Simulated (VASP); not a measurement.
Level of theory: PBE GGA, VASP's PBE PAW potentials (set 64) (plane waves; VASP).

VASP ran on this input.

### KPOINTS
```
K-points
0
G
6 6 1
```

### INCAR
```
# general
SYSTEM=LiCl(100) slab
PREC  =Normal
ENCUT =450
LREAL =.FALSE.
LASPH =.TRUE.

# electronic loop
EDIFF =1E-5
NELM  =100
NELMIN=4
ALGO  =Normal

# smearing
ISMEAR=0
SIGMA =0.05

# functional
GGA   =PE

# ions
IBRION=2
NSW   =50
ISIF  =2
EDIFFG=-0.03

# output
LWAVE =.TRUE.
LCHARG=.FALSE.

# other
LDIPOL=.TRUE.
IDIPOL=3
DIPOL =0.5 0.5 0.5
```

POSCAR:
```
LiCl(100) slab
1.0
  3.6363167416   0.0000000000   0.0000000000
  0.0000000000   3.6363167416   0.0000000000
  0.0000000000   0.0000000000  25.2924346535
Li Cl
4 4
Direct
  0.0000000000   0.5000000000   0.3475080000
  0.5000000000   0.0000000000   0.4491690000
  0.0000000000   0.5000000000   0.5508310000
  0.5000000000   0.0000000000   0.6524920000
  0.0000000000   0.5000000000   0.4491690000
  0.5000000000   0.0000000000   0.3475080000
  0.0000000000   0.5000000000   0.6524920000
  0.5000000000   0.0000000000   0.5508310000
```

POTCAR, in this order: Li_sv Cl (PBE.64 set). Program: vasp_std.

Output of the run:

File OSZICAR:
```
...
DAV:   3    -0.293305149525E+02    0.21114E-03   -0.20400E-03   838   0.254E-01    0.134E-01
DAV:   4    -0.293304377912E+02    0.77161E-04   -0.54195E-04   702   0.148E-01    0.667E-02
DAV:   5    -0.293304214811E+02    0.16310E-04   -0.28424E-04   658   0.119E-01    0.121E-02
DAV:   6    -0.293304441218E+02   -0.22641E-04   -0.83752E-05   595   0.496E-02    0.197E-02
DAV:   7    -0.293304444818E+02   -0.35999E-06   -0.42640E-06   501   0.115E-02
   2 F= -.29330444E+02 E0= -.29330444E+02  d E =-.165329E-01
       N       E                     dE             d eps       ncg     rms          rms(c)
DAV:   1    -0.293229158968E+02    0.75282E-02   -0.22381E+01   500   0.280E+01    0.997E-01
DAV:   2    -0.293644590802E+02   -0.41543E-01   -0.48095E-01   633   0.408E+00    0.518E-01
DAV:   3    -0.293624088993E+02    0.20502E-02   -0.17246E-02   838   0.757E-01    0.405E-01
DAV:   4    -0.293607982926E+02    0.16106E-02   -0.57566E-03   716   0.469E-01    0.195E-01
DAV:   5    -0.293608780388E+02   -0.79746E-04   -0.25310E-03   717   0.332E-01    0.399E-02
DAV:   6    -0.293610027300E+02   -0.12469E-03   -0.59608E-04   710   0.129E-01    0.568E-02
DAV:   7    -0.293610082778E+02   -0.55478E-05   -0.32551E-05   652   0.260E-02
   3 F= -.29361008E+02 E0= -.29361008E+02  d E =-.470967E-01
       N       E                     dE             d eps       ncg     rms          rms(c)
DAV:   1    -0.291565420612E+02    0.20446E+00   -0.87671E+01   500   0.558E+01    0.216E+00
DAV:   2    -0.293522301309E+02   -0.19569E+00   -0.22203E+00   664   0.874E+00    0.107E+00
DAV:   3    -0.293430521772E+02    0.91780E-02   -0.75921E-02   847   0.157E+00    0.841E-01
DAV:   4    -0.293377794558E+02    0.52727E-02   -0.14856E-02   695   0.707E-01    0.496E-01
DAV:   5    -0.293355073122E+02    0.22721E-02   -0.97550E-03   702   0.632E-01    0.123E-01
DAV:   6    -0.293356409510E+02   -0.13364E-03   -0.43672E-03   688   0.349E-01    0.839E-02
DAV:   7    -0.293357889750E+02   -0.14802E-03   -0.50099E-04   838   0.105E-01    0.685E-02
DAV:   8    -0.293359796315E+02   -0.19066E-03   -0.39263E-04   629   0.103E-01    0.306E-02
DAV:   9    -0.293363954961E+02   -0.41586E-03   -0.38154E-04   646   0.102E-01    0.360E-02
DAV:  10    -0.293364169299E+02   -0.21434E-04   -0.54390E-05   583   0.352E-02    0.226E-02
DAV:  11    -0.293365731639E+02   -0.15623E-03   -0.31633E-05   533   0.259E-02    0.111E-02
DAV:  12    -0.293367003452E+02   -0.12718E-03   -0.20949E-05   518   0.189E-02    0.628E-03
DAV:  13    -0.293367806584E+02   -0.80313E-04   -0.19326E-05   518   0.161E-02    0.541E-03
DAV:  14    -0.293367976337E+02   -0.16975E-04   -0.18019E-06   511   0.707E-03    0.373E-03
DAV:  15    -0.293368073750E+02   -0.97413E-05   -0.13052E-06   469   0.511E-03
   4 F= -.29336807E+02 E0= -.29336807E+02  d E =-.228958E-01
       N       E                     dE             d eps       ncg     rms          rms(c)
DAV:   1    -0.292463696847E+02    0.90428E-01   -0.43241E+01   500   0.392E+01    0.184E+00
DAV:   2    -0.293690661981E+02   -0.12270E+00   -0.13988E+00   705   0.621E+00    0.794E-01
DAV:   3    -0.293700327266E+02   -0.96653E-03   -0.75250E-02   847   0.134E+00    0.648E-01
DAV:   4    -0.293680794591E+02    0.19533E-02   -0.51481E-03   751   0.417E-01    0.395E-01
DAV:   5    -0.293665007448E+02    0.15787E-02   -0.54425E-03   767   0.462E-01    0.115E-01
DAV:   6    -0.293664711714E+02    0.29573E-04   -0.16116E-03   744   0.214E-01    0.467E-02
DAV:   7    -0.293663804785E+02    0.90693E-04   -0.10903E-04   759   0.675E-02    0.275E-02
DAV:   8    -0.293663085932E+02    0.71885E-04   -0.19472E-04   719   0.101E-01    0.149E-02
DAV:   9    -0.293663819260E+02   -0.73333E-04   -0.11025E-04   638   0.586E-02    0.139E-02
DAV:  10    -0.293664387060E+02   -0.56780E-04   -0.28434E-05   565   0.304E-02    0.114E-02
DAV:  11    -0.293664611429E+02   -0.22437E-04   -0.31910E-06   502   0.113E-02    0.521E-03
DAV:  12    -0.293665005076E+02   -0.39365E-04   -0.24329E-06   473   0.985E-03    0.375E-03
DAV:  13    -0.293665379144E+02   -0.37407E-04   -0.32152E-06   465   0.904E-03    0.294E-03
DAV:  14    -0.293665505603E+02   -0.12646E-04   -0.98477E-07   476   0.502E-03    0.125E-03
DAV:  15    -0.293665517172E+02   -0.11569E-05   -0.24263E-07   508   0.264E-03
   5 F= -.29366552E+02 E0= -.29366552E+02  d E =-.526401E-01
       N       E                     dE             d eps       ncg     rms          rms(c)
DAV:   1    -0.293682111734E+02   -0.16606E-02   -0.13092E+00   502   0.729E+00    0.136E-01
DAV:   2    -0.293696897784E+02   -0.14786E-02   -0.18693E-02   619   0.822E-01    0.625E-02
DAV:   3    -0.293697760798E+02   -0.86301E-04   -0.11141E-03   799   0.181E-01    0.486E-02
DAV:   4    -0.293698172856E+02   -0.41206E-04   -0.64376E-05   711   0.507E-02    0.281E-02
DAV:   5    -0.293698490077E+02   -0.31722E-04   -0.27116E-05   566   0.427E-02    0.799E-03
DAV:   6    -0.293698504585E+02   -0.14508E-05   -0.91213E-06   516   0.197E-02
   6 F= -.29369850E+02 E0= -.29369850E+02  d E =-.329874E-02
       N       E                     dE             d eps       ncg     rms          rms(c)
DAV:   1    -0.293599021928E+02    0.99468E-02   -0.11726E+01   502   0.219E+01    0.408E-01
DAV:   2    -0.293743414869E+02   -0.14439E-01   -0.17469E-01   606   0.256E+00    0.187E-01
DAV:   3    -0.293749733941E+02   -0.63191E-03   -0.10915E-02   807   0.571E-01    0.147E-01
DAV:   4    -0.293751298045E+02   -0.15641E-03   -0.58393E-04   719   0.158E-01    0.867E-02
DAV:   5    -0.293753176120E+02   -0.18781E-03   -0.27749E-04   735   0.133E-01    0.243E-02
DAV:   6    -0.293753315328E+02   -0.13921E-04   -0.92291E-05   693   0.572E-02    0.118E-02
DAV:   7    -0.293753305355E+02    0.99724E-06   -0.76744E-06   503   0.180E-02
   7 F= -.29375331E+02 E0= -.29375331E+02  d E =-.877882E-02
       N       E                     dE             d eps       ncg     rms          rms(c)
DAV:   1    -0.293739037141E+02    0.14278E-02   -0.14869E+00   502   0.779E+00    0.143E-01
DAV:   2    -0.293755637455E+02   -0.16600E-02   -0.20779E-02   597   0.879E-01    0.659E-02
DAV:   3    -0.293756284952E+02   -0.64750E-04   -0.12639E-03   831   0.193E-01    0.530E-02
DAV:   4    -0.293756610972E+02   -0.32602E-04   -0.69861E-05   703   0.548E-02    0.309E-02
DAV:   5    -0.293757263861E+02   -0.65289E-04   -0.36453E-05   573   0.496E-02    0.887E-03
DAV:   6    -0.293757283668E+02   -0.19807E-05   -0.12276E-05   518   0.228E-02
   8 F= -.29375728E+02 E0= -.29375728E+02  d E =-.917665E-02
       N       E                     dE             d eps       ncg     rms          rms(c)
DAV:   1    -0.293733044454E+02    0.24219E-02   -0.29290E+00   500   0.113E+01    0.391E-01
DAV:   2    -0.293783173465E+02   -0.50129E-02   -0.55470E-02   634   0.155E+00    0.140E-01
DAV:   3    -0.293781480834E+02    0.16926E-03   -0.28551E-03   854   0.299E-01    0.928E-02
DAV:   4    -0.293781501586E+02   -0.20751E-05   -0.49305E-04   685   0.119E-01    0.382E-02
DAV:   5    -0.293782129597E+02   -0.62801E-04   -0.98682E-05   702   0.526E-02    0.120E-02
DAV:   6    -0.293782175844E+02   -0.46247E-05   -0.48067E-06   483   0.146E-02
   9 F= -.29378218E+02 E0= -.29378218E+02  d E =-.248922E-02
       N       E                     dE             d eps       ncg     rms          rms(c)
DAV:   1    -0.293749989688E+02    0.32140E-02   -0.23372E+00   500   0.101E+01    0.352E-01
DAV:   2    -0.293789747731E+02   -0.39758E-02   -0.44289E-02   643   0.139E+00    0.123E-01
DAV:   3    -0.293788395959E+02    0.13518E-03   -0.22210E-03   845   0.265E-01    0.819E-02
DAV:   4    -0.293788661920E+02   -0.26596E-04   -0.39366E-04   693   0.107E-01    0.332E-02
DAV:   5    -0.293789138125E+02   -0.47621E-04   -0.78751E-05   710   0.473E-02    0.109E-02
DAV:   6    -0.293789160512E+02   -0.22386E-05   -0.43193E-06   493   0.133E-02
  10 F= -.29378916E+02 E0= -.29378916E+02  d E =-.318768E-02
```

### OUTCAR
```
------------------------ aborting loop because EDIFF is reached ----------------------------------------
  FORCE on cell =-STRESS in cart. coord.  units (eV):
  Direction    XX          YY          ZZ          XY          YZ          ZX
  --------------------------------------------------------------------------------------
  Total       -1.4780728     -1.4780728     -0.3902998      0.0000000      0.0000000     -0.0000000
  in kB       -7.0809637     -7.0809637     -1.8697989      0.0000000      0.0000000     -0.0000000
  external PRESSURE =      -5.3439088 kB  Pullay stress =       0.0000000 kB
  volume of cell :      334.44
      direct lattice vectors                 reciprocal lattice vectors
     3.636316742  0.000000000  0.000000000     0.275003546  0.000000000  0.000000000
     0.000000000  3.636316742  0.000000000     0.000000000  0.275003546  0.000000000
     0.000000000  0.000000000 25.292434653     0.000000000  0.000000000  0.039537514
 POSITION                                       TOTAL-FORCE (eV/Angst)
 -----------------------------------------------------------------------------------
      0.00000      1.81816      8.92234         0.000000     -0.000000     -0.002048
      1.81816      0.00000     11.26624         0.000000      0.000000     -0.000583
      0.00000      1.81816     14.02619         0.000000     -0.000000      0.000583
      1.81816      0.00000     16.37009         0.000000      0.000000      0.002048
      0.00000      1.81816     11.36514         0.000000      0.000000      0.002784
      1.81816      0.00000      8.72111        -0.000000      0.000000      0.001310
      0.00000      1.81816     16.57132         0.000000      0.000000     -0.001310
      1.81816      0.00000     13.92729        -0.000000      0.000000     -0.002784
 -----------------------------------------------------------------------------------
    total drift:                                0.000000      0.000000     -0.000000
  FREE ENERGIE OF THE ION-ELECTRON SYSTEM (eV)
  ---------------------------------------------------
  free  energy   TOTEN  =       -29.3789160512 eV

  energy  without entropy=      -29.3789160512  energy(sigma->0) =      -29.37891605

 reached required accuracy - stopping structural energy minimisation
```
(Selected blocks of OUTCAR.)

File CONTCAR:
```
LiCl(100) slab
   1.00000000000000
     3.6363167416000000    0.0000000000000000    0.0000000000000000
     0.0000000000000000    3.6363167416000000    0.0000000000000000
     0.0000000000000000    0.0000000000000000   25.2924346534999991
  Li              Cl
     4     4
Direct
     0.0000000000000000    0.5000000000000000    0.3527672229844679
     0.5000000000000000    0.0000000000000000    0.4454391305096101
     0.0000000000000000    0.5000000000000000    0.5545608694903900
     0.5000000000000000    0.0000000000000000    0.6472327770155321
     0.0000000000000000    0.5000000000000000    0.4493495633762722
     0.5000000000000000    0.0000000000000000    0.3448111087567735
     0.0000000000000000    0.5000000000000000    0.6551888912432267
     0.5000000000000000    0.0000000000000000    0.5506504366237276
```

**OUTCAR**
```
 val. band max:       -4.0077634764   @ k =   0.5000   0.0000   0.0000

 cond. band min:       1.8697851813   @ k =   0.0000   0.0000   0.0000


 Fermi energy:        -3.6607132447

 k-point     1 :       0.0000    0.0000    0.0000
  band No.  band energies     occupation
      1     -47.6559      2.00000
      2     -47.6559      2.00000
      3     -47.5851      2.00000
      4     -47.5841      2.00000
      5     -17.3098      2.00000
      6     -16.9902      2.00000
      7     -16.6490      2.00000
      8     -16.5724      2.00000
      9      -6.5670      2.00000
     10      -5.6999      2.00000
     11      -4.9844      2.00000
     12      -4.9844      2.00000
     13      -4.7469      2.00000
     14      -4.6167      2.00000
     15      -4.6167      2.00000
     16      -4.2200      2.00000
     17      -4.2200      2.00000
     18      -4.2166      2.00000
     19      -4.0673      2.00000
     20      -4.0673      2.00000
     21       1.8698      0.00000
     22       2.0375      0.00000
     23       3.0209      0.00000
     24       3.4841      0.00000
     25       3.6301      0.00000

 k-point     2 :       0.1667    0.0000    0.0000
  band No.  band energies     occupation
      1     -47.6556      2.00000
      2     -47.6556      2.00000
      3     -47.5848      2.00000
      4     -47.5839      2.00000
      5     -17.2338      2.00000
      6     -16.9423      2.00000
      7     -16.6124      2.00000
      8     -16.5553      2.00000
      9      -6.4483      2.00000
     10      -5.8543      2.00000
     11      -5.2858      2.00000
     12      -5.2022      2.00000
     13      -4.8703      2.00000
     14      -4.7050      2.00000
     15      -4.6385      2.00000
     16      -4.5291      2.00000
     17      -4.3236      2.00000
     18      -4.1608      2.00000
     19      -4.1501      2.00000
     20      -4.0406      2.00000
     21       2.2977      0.00000
     22       2.3253      0.00000
     23       3.2557      0.00000
...
```

At this cut-off the stress carries a Pulay error, which pulls relaxed volumes low.

The cell is a thin slab with vacuum, built from LiCl (rock salt): (100) face.
